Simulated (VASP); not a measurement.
Method: rev-vdW-DF2, VASP's PBE PAW potentials (set 64) (plane waves; VASP).

VASP input:

**INCAR**
```
! general
SYSTEM   = In
PREC     = Accurate
ENCUT    = 520   ! plane-wave cut-off (eV)
LREAL    = .FALSE.
LASPH    = .TRUE.   ! aspherical one-centre terms
ICHARG   = 11   ! fixed density

! electronic loop
EDIFF    = 1E-7   ! SCF stop (eV)
NELM     = 100   ! most electronic steps
ALGO     = Normal   ! blocked Davidson
LMAXMIX  = 4

! smearing
ISMEAR   = 0   ! Gaussian
SIGMA    = 0.05   ! width (eV)

! functional
GGA      = MK
LUSE_VDW = .TRUE.
AGGAC    = 0.0
PARAM1   = 0.1234568
PARAM2   = 0.7114
ZAB_VDW  = -1.8867

! output
LWAVE    = .FALSE.
LCHARG   = .FALSE.
LORBIT   = 11   ! lm-projected
```

### KPOINTS
```
k-points along high-symmetry lines
10
Line-mode
Reciprocal
  0.000000   0.000000   0.000000 ! GAMMA
 -0.000000   0.000000   0.500000 ! X

 -0.000000   0.000000   0.500000 ! X
  0.250000   0.250000   0.250000 ! P

  0.250000   0.250000   0.250000 ! P
  0.000000   0.500000  -0.000000 ! N

  0.000000   0.500000  -0.000000 ! N
  0.000000   0.000000   0.000000 ! GAMMA

  0.000000   0.000000   0.000000 ! GAMMA
  0.500000   0.500000  -0.500000 ! M

  0.500000   0.500000  -0.500000 ! M
  0.357770   0.642230  -0.357770 ! S

 -0.357770   0.357770   0.357770 ! S_0
  0.000000   0.000000   0.000000 ! GAMMA

 -0.000000   0.000000   0.500000 ! X
 -0.215539   0.215539   0.500000 ! R

  0.500000   0.500000  -0.215539 ! G
  0.500000   0.500000  -0.500000 ! M
```

POSCAR:
```
In
1
   -1.6288253859     1.6288253859     2.5194290330
    1.6288253859    -1.6288253859     2.5194290330
    1.6288253859     1.6288253859    -2.5194290330
In
1
Direct
  0.0000000000   0.0000000000   0.0000000000
```

POTCAR, in this order: In_d (PBE.64 set). Program: vasp_std. Read from the step before: CHGCAR.

The run wrote:

### OSZICAR
```
       N       E                     dE             d eps       ncg     rms          rms(c)
DAV:   1     0.744467613138E+02    0.74447E+02   -0.65434E+03  1810   0.163E+03
DAV:   2     0.355477679546E+01   -0.70892E+02   -0.69508E+02  1824   0.283E+02
DAV:   3     0.840965502039E+00   -0.27138E+01   -0.27040E+01  2206   0.652E+01
DAV:   4     0.787471503581E+00   -0.53494E-01   -0.53474E-01  2384   0.901E+00
DAV:   5     0.785599920109E+00   -0.18716E-02   -0.18714E-02  2228   0.133E+00
DAV:   6     0.785503301013E+00   -0.96619E-04   -0.96618E-04  2558   0.244E-01
DAV:   7     0.785502484749E+00   -0.81626E-06   -0.81653E-06  2260   0.247E-02
DAV:   8     0.785502474195E+00   -0.10554E-07   -0.98872E-08  1904   0.297E-03
   1 F= 0.78550247E+00 E0= 0.78582037E+00  d E =-.635795E-03
```

**OUTCAR**
```
 val. band max:        6.1843586312   @ k =   0.0000   0.3889   0.0000

 cond. band min:       6.2380018456   @ k =   0.5000   0.5000  -0.2788



 k-point     1 :       0.0000    0.0000    0.0000
  band No.  band energies     occupation
      1      -7.5114      2.00000
      2      -7.3890      2.00000
      3      -7.3890      2.00000
      4      -7.3340      2.00000
      5      -7.2099      2.00000
      6      -2.2437      2.00000
      7      17.4007      0.00000
      8      17.4007      0.00000
      9      17.5632      0.00000
     10      18.8748      0.00000

 k-point     2 :       0.0000    0.0000    0.0556
  band No.  band energies     occupation
      1      -7.4980      2.00000
      2      -7.3960      2.00000
      3      -7.3820      2.00000
      4      -7.3301      2.00000
      5      -7.2157      2.00000
      6      -2.1501      2.00000
      7      16.7985      0.00000
      8      16.9909      0.00000
      9      17.0490      0.00000
     10      18.3817      0.00000

 k-point     3 :       0.0000    0.0000    0.1111
  band No.  band energies     occupation
      1      -7.4591      2.00000
      2      -7.4158      2.00000
      3      -7.3614      2.00000
      4      -7.3211      2.00000
      5      -7.2310      2.00000
      6      -1.8680      2.00000
      7      15.6349      0.00000
      8      15.8786      0.00000
      9      16.2385      0.00000
     10      17.5359      0.00000

 k-point     4 :       0.0000    0.0000    0.1667
  band No.  band energies     occupation
      1      -7.4462      2.00000
      2      -7.3983      2.00000
      3      -7.3292      2.00000
      4      -7.3213      2.00000
      5      -7.2435      2.00000
      6      -1.3947      2.00000
      7      14.4220      0.00000
      8      14.7221      0.00000
      9      15.2563      0.00000
     10      16.7325      0.00000

 k-point     5 :       0.0000    0.0000    0.2222
  band No.  band energies     occupation
...
```

The density is held fixed in this step, so its total energy and stress have no physical meaning. Unless said otherwise, spin-orbit coupling is left out, though it shifts the bands of the heavy elements here.

The crystal is In in the bct structure, relaxed first. It is a metal: the printed valence maximum and conduction minimum are only the levels nearest the Fermi level among the sampled k-points, so their difference is no band gap.
